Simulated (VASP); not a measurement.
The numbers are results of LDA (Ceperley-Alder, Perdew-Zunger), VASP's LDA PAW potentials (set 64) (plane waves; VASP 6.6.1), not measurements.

VASP input:

### INCAR
```
# general
SYSTEM  = TaC
PREC    = Accurate
ENCUT   = 520
LREAL   = .False.
LASPH   = .True.

# electronic loop
EDIFF   = 1E-6
NELM    = 100
ALGO    = Normal
LMAXMIX = 6

# smearing
ISMEAR  = 1
SIGMA   = 0.1

# ions
IBRION  = 2
NSW     = 60
ISIF    = 3
EDIFFG  = -0.01

# output
LWAVE   = .False.
LCHARG  = .False.
```

File KPOINTS:
```
Automatic mesh
0
Gamma
13 13 13
0 0 0
```

POSCAR:
```
TaC
1.0
  0.0000000000   2.2339000000   2.2339000000
  2.2339000000   0.0000000000   2.2339000000
  2.2339000000   2.2339000000   0.0000000000
Ta C
1 1
Direct
  0.0000000000   0.0000000000   0.0000000000
  0.5000000000   0.5000000000   0.5000000000
```

POTCAR, in this order: Ta_pv C (LDA.64 set). Program: vasp_std.

The run wrote:

**OUTCAR**
```
 ion  position               nearest neighbor table
   1  0.000  0.000  0.000-   2 2.23   2 2.23   2 2.23   2 2.23   2 2.23   2 2.23
   2  0.500  0.500  0.500-   1 2.23   1 2.23   1 2.23   1 2.23   1 2.23   1 2.23
  LATTYP: Found a face centered cubic cell.
 ALAT       =     4.4678000000
 Subroutine PRICEL returns:
 Original cell was already a primitive cell.
 Subroutine GETGRP returns: Found 48 space group operations
The static configuration has the point symmetry O_h .
The dynamic configuration has the point symmetry O_h .
 Subroutine INISYM returns: Found 48 space group operations
 Subroutine IBZKPT returns following result:
 Found     84 irreducible k-points:

 Following reciprocal coordinates:
            Coordinates               Weight
  0.000000  0.000000  0.000000      1.000000
  0.076923  0.000000  0.000000      8.000000
  0.153846  0.000000  0.000000      8.000000
  0.230769  0.000000  0.000000      8.000000
  0.307692  0.000000  0.000000      8.000000
  0.384615  0.000000  0.000000      8.000000
  0.461538  0.000000  0.000000      8.000000
  0.076923  0.076923  0.000000      6.000000
  0.153846  0.076923  0.000000     24.000000
  0.230769  0.076923  0.000000     24.000000
  0.307692  0.076923  0.000000     24.000000
  0.384615  0.076923  0.000000     24.000000
  0.461538  0.076923  0.000000     24.000000
 -0.461538  0.076923  0.000000     24.000000
 -0.384615  0.076923  0.000000     24.000000
 -0.307692  0.076923  0.000000     24.000000
 -0.230769  0.076923  0.000000     24.000000
 -0.153846  0.076923  0.000000     24.000000
 -0.076923  0.076923  0.000000     12.000000
  0.153846  0.153846  0.000000      6.000000
  0.230769  0.153846  0.000000     24.000000
  0.307692  0.153846  0.000000     24.000000
  0.384615  0.153846  0.000000     24.000000
  0.461538  0.153846  0.000000     24.000000
 -0.461538  0.153846  0.000000     24.000000
 -0.384615  0.153846  0.000000     24.000000
 -0.307692  0.153846  0.000000     24.000000
 -0.230769  0.153846  0.000000     24.000000
 -0.153846  0.153846  0.000000     12.000000
  0.230769  0.230769  0.000000      6.000000
  0.307692  0.230769  0.000000     24.000000
  0.384615  0.230769  0.000000     24.000000
  0.461538  0.230769  0.000000     24.000000
 -0.461538  0.230769  0.000000     24.000000
 -0.384615  0.230769  0.000000     24.000000
 -0.307692  0.230769  0.000000     24.000000
 -0.230769  0.230769  0.000000     12.000000
  0.307692  0.307692  0.000000      6.000000
  0.384615  0.307692  0.000000     24.000000
  0.461538  0.307692  0.000000     24.000000
   k-points           NKPTS =     84   k-points in BZ     NKDIM =     84   number of bands    NBANDS=     11
   number of dos      NEDOS =    301   number of ions     NIONS =      2
   total plane-waves  NPLWV =  13824
   dimension x,y,z NGX =    24 NGY =   24 NGZ =   24
   dimension x,y,z NGXF=    48 NGYF=   48 NGZF=   48
   ions per type =               1   1
   PREC   = accura    normal or accurate (medium, high low for compatibility)
   ISTART =      0    job   : 0-new  1-cont  2-samecut
   ICHARG =      2    charge: 1-file 2-atom 10-const
   ISPIN  =      1    spin polarized calculation?
   LNONCOLLINEAR =      F non collinear calculations
   LSORBIT =      F    spin-orbit coupling
   INIWAV =      1    electr: 0-lowe 1-rand  2-diag
   ENCUT  =  520.0 eV  38.22 Ry    6.18 a.u.   5.87  5.87  5.87*2*pi/ulx,y,z
   NELM   =    100;   NELMIN=  2; NELMDL= -5     # of ELM steps
   EDIFF  = 0.1E-05   stopping-criterion for ELM
   LREAL  =      F    real-space projection
   NLSPLINE    = F    spline interpolate recip. space projectors
   LMAXMIX     =    6 max onsite mixed and CHGCAR
...
```

### OSZICAR
```
       N       E                     dE             d eps       ncg     rms          rms(c)
DAV:   1     0.766338906101E+02    0.76634E+02   -0.83720E+03  1848   0.133E+03
DAV:   2    -0.245341705571E+02   -0.10117E+03   -0.97042E+02  2112   0.315E+02
DAV:   3    -0.277074723308E+02   -0.31733E+01   -0.31152E+01  2388   0.504E+01
DAV:   4    -0.277645592226E+02   -0.57087E-01   -0.57118E-01  2186   0.577E+00
DAV:   5    -0.277654137976E+02   -0.85458E-03   -0.85429E-03  2335   0.582E-01    0.246E+01
DAV:   6    -0.243930288892E+02    0.33724E+01   -0.16820E+01  2021   0.320E+01    0.932E+00
DAV:   7    -0.243063958646E+02    0.86633E-01   -0.38925E-01  2042   0.542E+00    0.567E+00
DAV:   8    -0.242727224419E+02    0.33673E-01   -0.81166E-02  1988   0.251E+00    0.364E-01
DAV:   9    -0.242712554734E+02    0.14670E-02   -0.99789E-03  2118   0.634E-01    0.160E-01
DAV:  10    -0.242710340404E+02    0.22143E-03   -0.13310E-03  2127   0.356E-01    0.303E-02
DAV:  11    -0.242710177349E+02    0.16306E-04   -0.80934E-05  2108   0.851E-02    0.137E-02
DAV:  12    -0.242710178711E+02   -0.13621E-06   -0.25128E-06  1899   0.180E-02
   1 F= -.24271018E+02 E0= -.24270879E+02  d E =-.242710E+02
       N       E                     dE             d eps       ncg     rms          rms(c)
DAV:   1    -0.248387293318E+02   -0.56771E+00   -0.23709E+01  1863   0.688E+01    0.102E+01
DAV:   2    -0.242980410572E+02    0.54069E+00   -0.78151E-01  1884   0.124E+01    0.377E+00
DAV:   3    -0.241482082334E+02    0.14983E+00   -0.31182E-01  1950   0.715E+00    0.583E-01
DAV:   4    -0.241447185407E+02    0.34897E-02   -0.12025E-02  2201   0.130E+00    0.488E-01
DAV:   5    -0.241449666466E+02   -0.24811E-03   -0.14041E-03  2198   0.392E-01    0.581E-02
DAV:   6    -0.241449770663E+02   -0.10420E-04   -0.40119E-05  2115   0.656E-02    0.232E-02
DAV:   7    -0.241449761958E+02    0.87052E-06   -0.23166E-06  1908   0.139E-02
   2 F= -.24144976E+02 E0= -.24144827E+02  d E =0.126042E+00
       N       E                     dE             d eps       ncg     rms          rms(c)
DAV:   1    -0.246546118467E+02   -0.50963E+00   -0.12985E+01  1860   0.542E+01    0.719E+00
DAV:   2    -0.243678737579E+02    0.28674E+00   -0.45861E-01  1881   0.878E+00    0.260E+00
DAV:   3    -0.242985733024E+02    0.69300E-01   -0.13640E-01  1977   0.402E+00    0.473E-01
DAV:   4    -0.242940402472E+02    0.45331E-02   -0.13119E-02  2166   0.147E+00    0.310E-01
DAV:   5    -0.242942658245E+02   -0.22558E-03   -0.96490E-04  2241   0.314E-01    0.494E-02
DAV:   6    -0.242942531477E+02    0.12677E-04   -0.10005E-04  2084   0.744E-02    0.259E-02
DAV:   7    -0.242942537711E+02   -0.62338E-06   -0.34864E-06  2004   0.179E-02
   3 F= -.24294254E+02 E0= -.24294113E+02  d E =-.232359E-01
       N       E                     dE             d eps       ncg     rms          rms(c)
DAV:   1    -0.242943108785E+02   -0.57731E-04   -0.13355E-03  1869   0.529E-01    0.719E-02
DAV:   2    -0.242942806825E+02    0.30196E-04   -0.45778E-05  1893   0.895E-02    0.262E-02
DAV:   3    -0.242942730309E+02    0.76516E-05   -0.15583E-05  1959   0.456E-02    0.374E-03
DAV:   4    -0.242942727161E+02    0.31479E-06   -0.90077E-07   945   0.123E-02
   4 F= -.24294273E+02 E0= -.24294132E+02  d E =-.232548E-01
```

### OUTCAR
```
------------------------ aborting loop because EDIFF is reached ----------------------------------------
  FORCE on cell =-STRESS in cart. coord.  units (eV):
  Direction    XX          YY          ZZ          XY          YZ          ZX
  --------------------------------------------------------------------------------------
  Total       -0.0073112     -0.0073112     -0.0073112      0.0000000      0.0000000     -0.0000000
  in kB       -0.5420850     -0.5420850     -0.5420850      0.0000000      0.0000000     -0.0000000
  external PRESSURE =      -0.5420850 kB  Pullay stress =       0.0000000 kB
  volume of cell :       21.61
      direct lattice vectors                 reciprocal lattice vectors
     0.000000000  2.210725623  2.210725623    -0.226170084  0.226170084  0.226170084
     2.210725623 -0.000000000  2.210725623     0.226170084 -0.226170084  0.226170084
     2.210725623  2.210725623 -0.000000000     0.226170084  0.226170084 -0.226170084
  FREE ENERGIE OF THE ION-ELECTRON SYSTEM (eV)
  ---------------------------------------------------
  free  energy   TOTEN  =       -24.2942727161 eV

  energy  without entropy=      -24.2938512633  energy(sigma->0) =      -24.29413223

 reached required accuracy - stopping structural energy minimisation
```
(Selected blocks of OUTCAR.)

**CONTCAR**
```
TaC
   1.00000000000000
     0.0000000000000000    2.2107256226443890    2.2107256226443890
     2.2107256226443890   -0.0000000000000000    2.2107256226443890
     2.2107256226443890    2.2107256226443890   -0.0000000000000000
  Ta              C
     1     1
Direct
     1.0000000000000000    0.0000000000000000    0.0000000000000000
     0.5000000000000000    0.5000000000000000    0.5000000000000000
```

Energy and stress use the plane-wave basis of the starting cell.

The structure comes from a computed database's TaC entry (Fm-3m); how it stands against other phases isn't given here. This run relaxes it. Symmetry was kept, so distortions that lower it aren't found. The electron count is odd and the run is not spin-polarised, which forces a metal.
